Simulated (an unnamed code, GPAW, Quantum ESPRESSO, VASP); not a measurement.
# Y₂Ni₂Sn (Immm, 5 atoms in the cell) computed with different codes at matched settings

Self-consistent single point, at a second geometry (lattice scaled by 0.98). First geometry:

```yaml
crystal:
  lattice:
    - [-2.13574, 2.79784, 4.14642]
    - [2.13574, -2.79784, 4.14642]
    - [2.13574, 2.79784, -4.14642]
  atoms:
    - { symbol: Y, position: [0.70322, 0.20322, 0.50000] }
    - { symbol: Y, position: [0.29678, 0.79678, 0.50000] }
    - { symbol: Ni, position: [0.71180, 0.50000, 0.21180] }
    - { symbol: Ni, position: [0.28820, 0.50000, 0.78820] }
    - { symbol: Sn, position: [0.00000, 0.00000, 0.00000] }
```

Shared settings, as the unnamed code writes them: kpoints.mp_grid.grid = 5 5 5; scf.occupations.method = fermi_dirac; scf.occupations.width = 0.01 Ry. Potentials and cutoffs stand in the table.

```json
[
 {"code": "Quantum ESPRESSO", "model": "PBEsol, GBRV 1.5 ultrasoft (PBESOL) pseudopotentials", "ΔF from the first geometry (meV/atom)": "2.7", "pressure (GPa)": "2.95", "largest force (eV/Å)": "0.119", "cutoff": "50 Ry"},
 {"code": "VASP", "model": "PBEsol, VASP's PBE PAW potentials (set 64)", "ΔF from the first geometry (meV/atom)": "2.5", "pressure (GPa)": "3.40", "largest force (eV/Å)": "0.111", "cutoff": "300 eV"},
 {"code": "GPAW", "model": "PBEsol, GPAW PAW datasets PBEsol (made by gpaw-setup)", "ΔF from the first geometry (meV/atom)": "2.3", "pressure (GPa)": "3.63", "largest force (eV/Å)": "0.167", "cutoff": "850 eV"},
 {"code": "unnamed code", "model": "PBEsol, PAW files made with PBE", "ΔF from the first geometry (meV/atom)": "2.5", "pressure (GPa)": "3.60", "largest force (eV/Å)": "0.124", "cutoff": "30.9 Ry"}
]
```

For Quantum ESPRESSO (by 0.7 GPa) the energy change implies a higher mean pressure, against the two pressures, than for the other programs: a sign of finite-basis (Pulay) stress.

Size of the force on each atom (eV/Å): Sizes of forces hide their directions.

```csv
code,Y1,Y2,Ni3,Ni4,Sn5
Quantum ESPRESSO,0.044,0.044,0.119,0.119,0.000
VASP,0.040,0.040,0.111,0.111,0.000
GPAW,0.038,0.038,0.167,0.167,0.000
unnamed code,0.041,0.041,0.124,0.124,0.000
```

On the unnamed code's run: spin polarisation is off.

The spread over the programs that give each value: ΔF from the first geometry within 0.4 meV/atom; pressure within 0.68 GPa; largest force within 0.056 eV/Å.

The unnamed code's pressure is given at a fixed set of plane waves, as the other plane-wave codes print theirs.

VASP's run is marked for a possible Pulay error in its stress at this cutoff; no cutoff test was made.

The starting cell comes from a database of computed structures (which also holds hypothetical and non-ambient phases and stackings), without a prior relaxation at this level. For this run, on top of that: lattice scaled by 0.98.

Left out of this page: Elk, FLEUR and SIESTA (not drawn, or without a comparable value).

Keys are those of the unnamed code.
